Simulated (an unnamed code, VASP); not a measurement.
# InTe in two plane-wave programs, part 2 of 2

One calculation is typed for both programs; each brings its own data sets. How far apart do they land? The cell is taken from a series of runs on this material, whose earlier steps may have relaxed, scaled, displaced or heated it; both programs get it as it stands.

VASP 6.6.1 and the unnamed code.

So far: The structure; VASP: zone-centre phonons, PBE.

## Step 3: unnamed code: zone-centre phonons, PBE

Level of this step: the unnamed code beside VASP: Kohn-Sham DFT, plane waves, PBE (unnamed code).

The unnamed code runs on its PAW soft_1 files.

The same cell, functional and mesh now go to the unnamed code, which takes its cutoff from its data sets.

The input, input.yaml:

```yaml
crystal:
  lattice:
    - [4.5585689157, 0.0, 0.0]
    - [-2.2792844578, 3.9478364859, 0.0]
    - [0.0, 0.0, 34.500008]
  atoms:
    - { symbol: In, position: [0.3333333333, 0.6666666667, 0.3599461556] }
    - { symbol: In, position: [0.3333333333, 0.6666666667, 0.2777348559] }
    - { symbol: Te, position: [0.6666666667, 0.3333333333, 0.3972754056] }
    - { symbol: Te, position: [0.6666666667, 0.3333333333, 0.2404056059] }
  periodic: [true, true, false]
kpoints:
  mp_grid: { grid: [9, 9, 1] }
hamiltonian:
  xc: pbe
  pseudopotentials: { kind: paw, paw: { folder: soft_1 } }
scf:
  occupations: { method: fixed }
output:
  eigenvalues: true
phonons:
  method: dfpt
```

On the command line:

```
$ dft run input.yaml --threads 4 --pin off --max-ram 16384MiB --backend cpu --events-out ev --progress --plain --runs-dir out
```

Numbers of over 12 decimals in the logs are rounded to 6 here.

The program printed:

```text
Warning: crystal.symmetry: narrowed to the stabiliser of the run's FFT grids — unitary ops 12 → 6. A phonons.method: dfpt run fills in the rows of the dynamical matrix that it does not solve by its symmetry operations, which is exact only for operations that map its FFT grids onto themselves: filled in by any other, the frequencies could depend on the order in which like atoms are typed, or, by more than the grids' own error, on where the crystal sits among the grids' points. Excluded: 6 operations. The run can therefore solve more perturbations, solve them on more k-points, or both, and cost more. [rest of the remark cut]
Engine: dft, x86_64-unknown-linux-gnu
Pseudopotentials: kind: paw
Pseudopotential: In, paw, valence charge 13, recommended cutoff 420 eV (normal), soft_1/In.paw
Pseudopotential: Te, paw, valence charge 16, recommended cutoff 420 eV (normal), soft_1/Te.paw
Functional definition: PBE
  parameter kappa = 0.804
  parameter beta = 0.066725
  exchange = pbe_x(kappa = kappa, mu = beta*pi^2/3)
  correlation = pbe_c(beta = beta)
Crystal: 4 atoms, lattice volume = 620.879 Å³
Basis set: ecut = 420 eV, 12193 PW (Γ), exchange–correlation on 64×64×480 points (8 copies of the dense FFT grid, shifted against one another)
Bands: 35, of which v1, the nominal top of the filled ones, is band 29 counted from 1 (28 counted from 0)
Symmetry: 12 space group operations
k-points: 25 of 81 (irreducible under 2 space group operations, time reversal used)
Non-local potential: In, projectors of the file, l = 0: 2, l = 1: 2, l = 2: 2, l = 3: 1
Non-local potential: Te, projectors of the file, l = 0: 2, l = 1: 2, l = 2: 2, l = 3: 1
PAW form: soft (Blöchl's): semilocal exchange-correlation on the pseudo side does not see the compensation charge
PAW one-centre angular grid: In, 590 points (default); XC on 64 Gauss nodes
PAW one-centre angular grid: Te, 590 points (default); XC on 64 Gauss nodes
Initial density: superposition of atomic densities (neutral atoms: chi_scale 0, normalization atom)
Initial wavefunctions: pseudopotential atomic-orbital guess
Functional: x = pbe(κ = 0.804, μ = 0.219515), c = pbe(β = 0.066725)
iter 1 solved again at ethr=1.73e-3 eV; its pass at ethr=3.10e-3 eV (dr2=1.01e0 eV) is discarded
SCF iter   1: F=—  HF=-25157.412815 eV  |F-HF|=—  |Δ(HF+E_count)|=         —  Δρ=9.85e-3  dr2=1.00e0  ethr=1.73e-3  ⟨swp⟩=1.2  Hψ=4688  notcnv=0  defer=93
preconditioner: auto → Resta (q_TF=auto, 1.838 Å⁻¹)  ε∞=1.5  [insulator: Δε(μ)=0.826 eV  Ē_g=12.687 eV  n_scr=86 (ndim 8)  ℏωp=9.2 eV  f_vac=0.724  ε∞_Penn≈1.5  vacuum switching on, ρ_ref=1.2e-2 e/Å³]
SCF iter   2: F=—  HF=-25157.240225 eV  |F-HF|=—  |Δ(HF+E_count)|=   1.73e-1  Δρ=5.31e-3  dr2=2.69e-1  ethr=1.73e-3  ⟨swp⟩=4.1  Hψ=1614  notcnv=0  defer=100
SCF iter   3: F=—  HF=-25157.239868 eV  |F-HF|=—  |Δ(HF+E_count)|=   3.57e-4  Δρ=2.80e-3  dr2=1.57e-1  ethr=4.63e-4  ⟨swp⟩=4.2  Hψ=1750  notcnv=0  defer=100
SCF iter   4: F=—  HF=-25157.219139 eV  |F-HF|=—  |Δ(HF+E_count)|=   2.07e-2  Δρ=9.37e-4  dr2=5.75e-3  ethr=2.70e-4  ⟨swp⟩=3.3  Hψ=1273  notcnv=0  defer=100
SCF iter   5: F=—  HF=-25157.220543 eV  |F-HF|=—  |Δ(HF+E_count)|=   1.40e-3  Δρ=2.33e-4  dr2=2.67e-4  ethr=9.91e-6  ⟨swp⟩=4.0  Hψ=1875  notcnv=0  defer=100
SCF iter   6: F=—  HF=-25157.220691 eV  |F-HF|=—  |Δ(HF+E_count)|=   1.49e-4  Δρ=5.93e-5  dr2=2.32e-5  ethr=4.60e-7  ⟨swp⟩=3.5  Hψ=2009  notcnv=0  defer=100
SCF iter   7: F=—  HF=-25157.220704 eV  |F-HF|=—  |Δ(HF+E_count)|=   1.25e-5  Δρ=1.78e-5  dr2=2.84e-6  ethr=4.01e-8  ⟨swp⟩=2.3  Hψ=1414  notcnv=0  defer=100
SCF iter   8: F=—  HF=-25157.220796 eV  |F-HF|=—  |Δ(HF+E_count)|=   9.19e-5  Δρ=5.03e-6  dr2=1.26e-7  ethr=4.90e-9  ⟨swp⟩=3.1  Hψ=1750  notcnv=0  defer=100
SCF iter   9: F=—  HF=-25157.220796 eV  |F-HF|=—  |Δ(HF+E_count)|=   6.99e-8  Δρ=9.98e-7  dr2=7.43e-9  ethr=2.17e-10  ⟨swp⟩=3.0  Hψ=1815  notcnv=0  defer=100
SCF iter  10: F=—  HF=-25157.220796 eV  |F-HF|=—  |Δ(HF+E_count)|=   2.24e-9  Δρ=2.12e-7  dr2=1.71e-10  ethr=1.28e-11  ⟨swp⟩=2.5  Hψ=1663  notcnv=0  defer=100
SCF iter  11: F=-25157.220796 eV  HF=-25157.220796 eV  |F-HF|=1.24e-10  |Δ(HF+E_count)|=  1.31e-10  Δρ=8.16e-8  dr2=4.82e-11  ethr=1.00e-12  ⟨swp⟩=28.0  Hψ=8891  notcnv=0
SCF 1 converged in 11 iterations: F = -25157.220796 eV  dr2 = 4.82e-11
  greatest PAW one-centre occupation: 0.998 electrons in one spin orbital (limit 2), on the Te atom at site 2 (counted from 0), in its partial waves of l = 2
DFPT response loops at Γ: preconditioner auto → none (the input reference at scf.mixing.eps_inf says where Resta's filter doesn't serve); β = 0.50; Broyden in place of MSR1
SCF converged after 11 iterations
Free energy (F): -25157.220796 eV
Harris-Foulkes:  -25157.220796 eV  (|F-HF|=1.24e-10)
Internal energy: -25157.220796 eV  (E = F + TS)
E sigma→0 (E₀):  -25157.220796 eV
Fermi energy:    -5.306723 eV
--- Per-component energies (eV) ---
  E_band       = -1387.980625
  E_kinetic    = 775.986360
  E_local      = -108031.633169  (includes V_loc(G=0)·N_el)
  E_nonlocal   = 785.877168
  E_hartree    = 53403.544847
  E_xc         = -527.896834
  E_vxc        = -378.472780  (∫ρ·V_xc dr)
  E_paw        = -17761.172000  (= ΣΔE_a)
  E_vpaw       = -1346.827812  (= ΣTr[D̂ρ^β])
  E_aug_tail   = 0.000482  (compensation charges beyond the density's cutoff)
  E_ewald      = 46198.072349
  E_smearing   = -0.000000  (= −TS)
  E_closure    = 0.000000  (closes the sum)
  Σ components = -25157.220796   (vs F -25157.220796, Δ=0.00e0)
--- Band table (eV; the first three rows and the last of 25) ---
  k-point 0: bands = [... 25 lower, -6.1467, -6.0250, -6.0250, -5.4012, -4.5937, -3.6012, -2.0259, -2.0259, ... 2 higher]
  k-point 1: bands = [... 25 lower, -6.5085, -6.2828, -6.1426, -5.3067, -4.0494, -3.1744, -2.2603, -1.8526 (-1.8526°), ... 2 higher]
  k-point 2: bands = [... 25 lower, -6.8548, -6.5818, -6.4071, -5.4523, -3.6320, -3.1835, -1.8155, -1.5225 (-1.5225°), ... 2 higher]
  k-point 24: bands = [... 25 lower, -7.4851, -7.3363, -6.6328, -5.9604, -3.2434, -2.5732, -1.9799, -1.3019, ... 2 higher]
  ° read free of the cell's end (the report's vacuum.weakly_bound_levels)
--- Phonons (Γ-DFPT): 8 representative perturbations + reference, on 25 of 81 k-points (Σ response iterations 32) ---
  ASR residual: 1.024e-4 → 0.000e0 eV/Å²; symmetrization residual: 3.890e-5 eV/Å²
  The last average, over the group as it would stand without the narrowing to the FFT grids, took up to 8.039e-6 eV/Å² of the zone centre's force constants
  ASR residual per site (eV/Å²): 1.02e-4 1.02e-4 1.02e-4 8.61e-5
  Γ frequencies (cm⁻¹): 0.00 0.00 0.00 30.82 30.82 74.82 122.01 122.01 126.86 126.86 138.12 182.24
  non-analytic LO–TO correction: not included (Born effective charges unavailable; polar crystals: no LO–TO splitting at Γ)
```

It took 93 s on 4 threads of Intel Xeon Platinum 8488C (Sapphire Rapids), shared host; peak memory 2.4 GiB.

In the SCF lines HF is the Harris–Foulkes energy and dr2 the Hartree energy of the density residual, in eV; the loop may stop once dr2 is under the threshold and the program's other checks hold. Hψ counts applications of the Hamiltonian.

## Step 4: Comparison

Known differences besides the potentials themselves: fixed occupations in the unnamed code, narrow Gaussian smearing in VASP; the unnamed code cuts the interaction across the vacuum, VASP repeats the sheet without a dipole correction; the data sets hold 58 valence electrons in the unnamed code (on its PAW soft_1 files) and 38 in VASP; the cutoff is 420 eV in the unnamed code and 500 eV in VASP. Total energies have different zeros and are not compared.

Compared:

| quantity | unnamed code | VASP | difference |
| --- | --- | --- | --- |
| optical mode 1 to 2 (cm⁻¹) | 30.8 | 28.9 | +1.9 |
| optical mode 3 (cm⁻¹) | 74.8 | 74.9 | -0.06 % |
| optical mode 4 to 5 (cm⁻¹) | 122.0 | 121.7 | +0.24 % |
| optical mode 6 to 7 (cm⁻¹) | 126.9 | 126.6 | +0.23 % |
| optical mode 8 (cm⁻¹) | 138.1 | 138.1 | -0.01 % |
| optical mode 9 (cm⁻¹) | 182.2 | 182.5 | -0.14 % |

Modes are paired by rising frequency, not by their patterns, so a pair may set unlike modes beside each other; they are those without the splitting of longitudinal modes. Where the cell holds vacuum, a pressure given here is an average over it and none of the material.

## Step 5: Outcome

```yaml
r_m_s_difference_of_the_optical_zone_centre_modes_each_program_s_sorted_by_frequency_zone_centre_phonons_pbe: 0.93 cm⁻¹
```

**Reading.** The r.m.s. difference of the optical zone-centre modes, each program's sorted by frequency is 0.93 cm⁻¹ (zone-centre phonons, PBE). The data sets hold unlike numbers of valence electrons (58 in the unnamed code and 38 in VASP), so part of the differences may come from the potentials. Such differences can come from data sets, numerical settings and the points named under the comparisons, not from the functional's error against experiment.

[Lines on the potential files, build, host, timing and source positions are cut from VASP's logs without a mark.]

[Logs are printed without paths, hosts, clocks, repeated set-up lines and the standing remarks that a program may print on its own settings, such as how far it seeks lower states.]

[Hosts, paths, dates, database ids (printed as entryN), source tags and the programs' standing remarks are cut or masked in the printed files.]

[VASP runs that did not converge can be left out without a line of their own.]
